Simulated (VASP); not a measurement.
A VASP calculation is set up with these files.

### KPOINTS
```
Automatic mesh
0
Gamma
10 10 10
0 0 0
```

INCAR:
```
SYSTEM = TaC
PREC = Accurate
ENCUT = 520
EDIFF = 1E-6
NELM = 60
ALGO = VeryFast
LREAL = .FALSE.
LASPH = .TRUE.
ISMEAR = 1
SIGMA = 0.1
GGA = PE
LMAXMIX = 6
LWAVE = .FALSE.
LCHARG = .FALSE.
ISIF = 2
NELMDL = -1
```

### POSCAR
```
TaC
1
    0.0000000000     2.2746000000     2.2746000000
    2.2746000000     0.0000000000     2.2746000000
    2.2746000000     2.2746000000     0.0000000000
Ta C
1 1
Direct
  0.0000000000   0.0000000000   0.0000000000
  0.5000000000   0.5000000000   0.5000000000
```

POTCAR, in this order: Ta_pv C (PBE.64 set). Program: vasp_std.

Output of the run:

**standard output**
```
...
RMM:  21     0.599655964752E+03   -0.23242E+00   -0.21872E+00  2051   0.334E+01    0.110E+01
RMM:  22     0.599440532686E+03   -0.21543E+00   -0.22285E+00  2036   0.326E+01    0.201E+01
RMM:  23     0.599243845825E+03   -0.19669E+00   -0.19434E+00  2034   0.312E+01    0.208E+01
RMM:  24     0.599081885410E+03   -0.16196E+00   -0.15659E+00  2030   0.303E+01    0.335E+01
RMM:  25     0.598904349420E+03   -0.17754E+00   -0.17111E+00  2042   0.292E+01    0.361E+01
RMM:  26     0.598759119244E+03   -0.14523E+00   -0.14358E+00  2054   0.283E+01    0.388E+01
RMM:  27     0.598622542187E+03   -0.13658E+00   -0.13568E+00  2050   0.275E+01    0.433E+01
RMM:  28     0.598516928970E+03   -0.10561E+00   -0.10629E+00  1999   0.268E+01    0.410E+01
RMM:  29     0.598421708112E+03   -0.95221E-01   -0.98496E-01  1983   0.260E+01    0.330E+01
RMM:  30     0.598336429621E+03   -0.85278E-01   -0.89996E-01  2037   0.256E+01    0.229E+01
RMM:  31     0.598254338752E+03   -0.82091E-01   -0.84724E-01  2048   0.249E+01    0.166E+01
RMM:  32     0.598179053496E+03   -0.75285E-01   -0.76470E-01  2054   0.243E+01    0.104E+01
RMM:  33     0.598106303000E+03   -0.72750E-01   -0.72235E-01  2050   0.237E+01    0.423E+00
RMM:  34     0.598034085702E+03   -0.72217E-01   -0.70412E-01  2057   0.232E+01    0.161E+00
RMM:  35     0.597959105957E+03   -0.74980E-01   -0.73309E-01  2059   0.227E+01    0.665E+00
RMM:  36     0.597884035972E+03   -0.75070E-01   -0.74048E-01  2015   0.222E+01    0.578E+00
RMM:  37     0.597804993914E+03   -0.79042E-01   -0.78261E-01  2036   0.217E+01    0.594E+00
RMM:  38     0.597730088179E+03   -0.74906E-01   -0.74451E-01  2031   0.213E+01    0.255E+00
RMM:  39     0.597652289133E+03   -0.77799E-01   -0.74330E-01  2027   0.209E+01    0.204E+00
RMM:  40     0.597584006754E+03   -0.68282E-01   -0.67807E-01  2034   0.205E+01    0.207E+00
RMM:  41     0.597517849985E+03   -0.66157E-01   -0.65261E-01  1945   0.201E+01    0.211E+00
RMM:  42     0.597461560800E+03   -0.56289E-01   -0.55665E-01  1962   0.198E+01    0.430E+00
RMM:  43     0.597396815951E+03   -0.64745E-01   -0.64697E-01  2048   0.194E+01    0.322E+00
RMM:  44     0.597337834369E+03   -0.58982E-01   -0.58849E-01  2036   0.191E+01    0.157E+00
RMM:  45     0.597275413934E+03   -0.62420E-01   -0.62149E-01  2038   0.188E+01    0.187E+00
RMM:  46     0.597219847014E+03   -0.55567E-01   -0.55248E-01  2005   0.185E+01    0.138E+00
RMM:  47     0.597162256967E+03   -0.57590E-01   -0.57191E-01  2034   0.182E+01    0.118E+00
RMM:  48     0.597110941946E+03   -0.51315E-01   -0.51041E-01  2038   0.179E+01    0.100E+00
RMM:  49     0.597060248877E+03   -0.50693E-01   -0.50329E-01  2047   0.176E+01    0.197E+00
RMM:  50     0.597015459066E+03   -0.44790E-01   -0.44376E-01  2057   0.174E+01    0.239E+00
RMM:  51     0.596971031911E+03   -0.44427E-01   -0.44104E-01  2059   0.171E+01    0.181E+00
RMM:  52     0.596931568758E+03   -0.39463E-01   -0.39244E-01  1998   0.168E+01    0.109E+00
RMM:  53     0.596891751505E+03   -0.39817E-01   -0.39605E-01  2007   0.166E+01    0.113E+00
RMM:  54     0.596856972044E+03   -0.34779E-01   -0.34509E-01  2045   0.164E+01    0.652E-01
RMM:  55     0.596822534909E+03   -0.34437E-01   -0.34177E-01  1973   0.161E+01    0.579E-01
RMM:  56     0.596792289454E+03   -0.30245E-01   -0.29981E-01  1930   0.159E+01    0.599E-01
RMM:  57     0.596760589575E+03   -0.31700E-01   -0.31479E-01  2028   0.157E+01    0.996E-01
RMM:  58     0.596732983069E+03   -0.27607E-01   -0.27169E-01  1940   0.155E+01    0.105E+00
RMM:  59     0.596702570203E+03   -0.30413E-01   -0.30042E-01  1914   0.153E+01    0.110E+00
RMM:  60     0.596674390869E+03   -0.28179E-01   -0.27892E-01  1967   0.151E+01

 -----------------------------------------------------------------------------
|                                                                             |
|           W    W    AA    RRRRR   N    N  II  N    N   GGGG   !!!           |
|           W    W   A  A   R    R  NN   N  II  NN   N  G    G  !!!           |
|           W    W  A    A  R    R  N N  N  II  N N  N  G       !!!           |
|           W WW W  AAAAAA  RRRRR   N  N N  II  N  N N  G  GGG   !            |
|           WW  WW  A    A  R   R   N   NN  II  N   NN  G    G                |
|           W    W  A    A  R    R  N    N  II  N    N   GGGG   !!!           |
|                                                                             |
|     The electronic self-consistency was not achieved in the given           |
|     number of steps (NELM). The forces and other quantities evaluated       |
|     might not be reliable so examine the results carefully. If you find     |
|     spurious results, we suggest increasing NELM, if you were close to      |
|     convergence or switching to a different ALGO or adjusting the           |
|     density mixing parameters otherwise.                                    |
|                                                                             |
 -----------------------------------------------------------------------------

   1 F= 0.59667439E+03 E0= 0.59667440E+03  d E =-.195994E-04
```

OUTCAR:
```
------------------------ aborting loop EDIFF was not reached (unconverged)  ----------------------------
  FORCE on cell =-STRESS in cart. coord.  units (eV):
  Direction    XX          YY          ZZ          XY          YZ          ZX
  --------------------------------------------------------------------------------------
  Total      229.0277879    229.0277879    229.0277879      0.0000000      0.0000000      0.0000000
  in kB    15590.2708633  15590.2708633  15590.2708633      0.0000000      0.0000000      0.0000000
  external PRESSURE =   15590.2708633 kB  Pullay stress =       0.0000000 kB
  volume of cell :       23.54
      direct lattice vectors                 reciprocal lattice vectors
     0.000000000  2.274600000  2.274600000    -0.219818869  0.219818869  0.219818869
     2.274600000  0.000000000  2.274600000     0.219818869 -0.219818869  0.219818869
     2.274600000  2.274600000  0.000000000     0.219818869  0.219818869 -0.219818869
  FREE ENERGIE OF THE ION-ELECTRON SYSTEM (eV)
  ---------------------------------------------------
  free  energy   TOTEN  =       596.6743908686 eV

  energy  without entropy=      596.6744104680  energy(sigma->0) =      596.67439740
```
(Selected blocks of OUTCAR.)

Question: Read input and log: which fault does this run have?
(A) ALGO = VeryFast starts from random orbitals with almost no delay (NELMDL = -1)
(B) ENCUT is too low for a cell relaxation, so Pulay stress biases the volume
(C) LEPSILON was set for a metal
(D) EDIFFG is positive, so the stop tests the energy change and not the forces

Answer: A, ALGO = VeryFast starts from random orbitals with almost no delay (NELMDL = -1). Convergence was not reached. Against the sound run, the energy per atom (σ→0) rises by 309.419 eV/atom; the pressure goes up by 1572.93 GPa.

To mend it, set ALGO = Normal, remove NELMDL.

The mended run (PBE GGA, plane waves, VASP's PBE PAW potentials (set 64)) converges, and its OSZICAR ends with
```
   1 F= -.22163754E+02 E0= -.22163901E+02  d E =0.442339E-03
```

The compound is TaC in the rock salt structure. The cell was not relaxed at this level. The electron count is odd and the run is not spin-polarised, which forces a metal.
